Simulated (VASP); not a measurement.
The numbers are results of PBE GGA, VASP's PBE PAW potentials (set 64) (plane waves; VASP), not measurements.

The input files of a VASP run:

### INCAR
```
SYSTEM = Cd31InTe31
PREC = Normal
ENCUT = 400
EDIFF = 1E-5
NELM = 100
ALGO = Fast
LREAL = Auto
LASPH = .TRUE.
ISMEAR = 0
SIGMA = 0.05
GGA = PE
LMAXMIX = 4
LWAVE = .TRUE.
LCHARG = .FALSE.
NELMIN = 4
ISYM = 0
NELECT = 562.0
ISPIN = 2
NUPDOWN = 2
MAGMOM = 63*0.0317
LORBIT = 10
IBRION = 2
ISIF = 2
NSW = 70
EDIFFG = -0.03
```

File KPOINTS:
```
K-points
0
gamma
1 1 1
```

### POSCAR
```
Cd31InTe31
1
   13.2498873591     0.0000000000     0.0000000000
    0.0000000000    13.2498873591    -0.0000000000
   -0.0000000000    -0.0000000000    13.2498873591
Cd Te In
31 31 1
Direct
  0.5000000000   0.0000000000   0.0000000000
  0.7500000000   0.2500000000   0.0000000000
  0.7500000000   0.0000000000   0.2500000000
  0.0000000000   0.0000000000   0.0000000000
  0.2500000000   0.2500000000   0.0000000000
  0.5000000000   0.5000000000   0.0000000000
  0.7500000000   0.7500000000   0.0000000000
  0.2500000000   0.0000000000   0.2500000000
  0.5005230000   0.2461930000   0.2509860000
  0.7520730000   0.4986100000   0.2463540000
  0.5000000000   0.0000000000   0.5000000000
  0.7537780000   0.2482360000   0.5007280000
  0.7500000000   0.0000000000   0.7500000000
  0.0000000000   0.5000000000   0.0000000000
  0.2500000000   0.7500000000   0.0000000000
  0.0000000000   0.2500000000   0.2500000000
  0.2500000000   0.5000000000   0.2500000000
  0.5000000000   0.7500000000   0.2500000000
  0.0000000000   0.0000000000   0.5000000000
  0.2500000000   0.2500000000   0.5000000000
  0.7500000000   0.7500000000   0.5000000000
  0.2500000000   0.0000000000   0.7500000000
  0.5000000000   0.2500000000   0.7500000000
  0.7500000000   0.5000000000   0.7500000000
  0.0000000000   0.7500000000   0.2500000000
  0.0000000000   0.5000000000   0.5000000000
  0.2500000000   0.7500000000   0.5000000000
  0.0000000000   0.2500000000   0.7500000000
  0.2500000000   0.5000000000   0.7500000000
  0.5000000000   0.7500000000   0.7500000000
  0.0000000000   0.7500000000   0.7500000000
  0.6250000000   0.1250000000   0.1250000000
  0.8750000000   0.3750000000   0.1250000000
  0.8750000000   0.1250000000   0.3750000000
  0.1250000000   0.1250000000   0.1250000000
  0.3750000000   0.3750000000   0.1250000000
  0.6250000000   0.6250000000   0.1250000000
  0.8750000000   0.8750000000   0.1250000000
  0.3750000000   0.1250000000   0.3750000000
  0.8750000000   0.6250000000   0.3750000000
  0.6250000000   0.1250000000   0.6250000000
  0.8750000000   0.3750000000   0.6250000000
  0.8750000000   0.1250000000   0.8750000000
  0.1250000000   0.6250000000   0.1250000000
  0.3750000000   0.8750000000   0.1250000000
  0.1250000000   0.3750000000   0.3750000000
  0.3750000000   0.6250000000   0.3750000000
  0.6250000000   0.8750000000   0.3750000000
  0.1250000000   0.1250000000   0.6250000000
  0.3750000000   0.3750000000   0.6250000000
  0.6250000000   0.6250000000   0.6250000000
  0.8750000000   0.8750000000   0.6250000000
  0.3750000000   0.1250000000   0.8750000000
  0.6250000000   0.3750000000   0.8750000000
  0.8750000000   0.6250000000   0.8750000000
  0.1250000000   0.8750000000   0.3750000000
  0.1250000000   0.6250000000   0.6250000000
  0.3750000000   0.8750000000   0.6250000000
  0.1250000000   0.3750000000   0.8750000000
  0.3750000000   0.6250000000   0.8750000000
  0.6250000000   0.8750000000   0.8750000000
  0.1250000000   0.8750000000   0.8750000000
  0.4987800000   0.4985880000   0.5001660000
```

POTCAR, in this order: Cd Te In (PBE.64 set). Program: vasp_gam.

The cell is charged, with a uniform compensating background. NUPDOWN holds it in a triplet, which is probably not the ground state: an empty spin-down level lies below the highest filled spin-up level. The supercell is sampled at Γ alone, which is coarse: total energies, pressure and levels can be off, energies of defects by several tenths of an eV.

Problem. Predict the energy per atom (σ→0) of this triplet after relaxation.

Solution. 
```yaml
energy per atom (σ→0): -2.309 eV/atom
```

File OSZICAR:
```
...
       N       E                     dE             d eps       ncg     rms          rms(c)
DAV:   1    -0.145470310434E+03    0.10425E-02   -0.48725E+00  1392   0.353E+00    0.424E-01
RMM:   2    -0.145473289401E+03   -0.29790E-02   -0.34927E-02  1352   0.333E-01    0.961E-02
RMM:   3    -0.145473728104E+03   -0.43870E-03   -0.48256E-03  1352   0.127E-01    0.851E-02
RMM:   4    -0.145473743509E+03   -0.15405E-04   -0.70925E-04  1353   0.484E-02    0.622E-02
RMM:   5    -0.145473743099E+03    0.41026E-06   -0.20040E-04  1352   0.244E-02    0.188E-02
RMM:   6    -0.145473747830E+03   -0.47309E-05   -0.41129E-05   955   0.951E-03
  14 F= -.14547375E+03 E0= -.14547375E+03  d E =-.239798E-02  mag=     2.0000
```

The cell is a supercell with a defect, built from CdTe (zinc blende): In_Cd-vac_Te, charge -1.
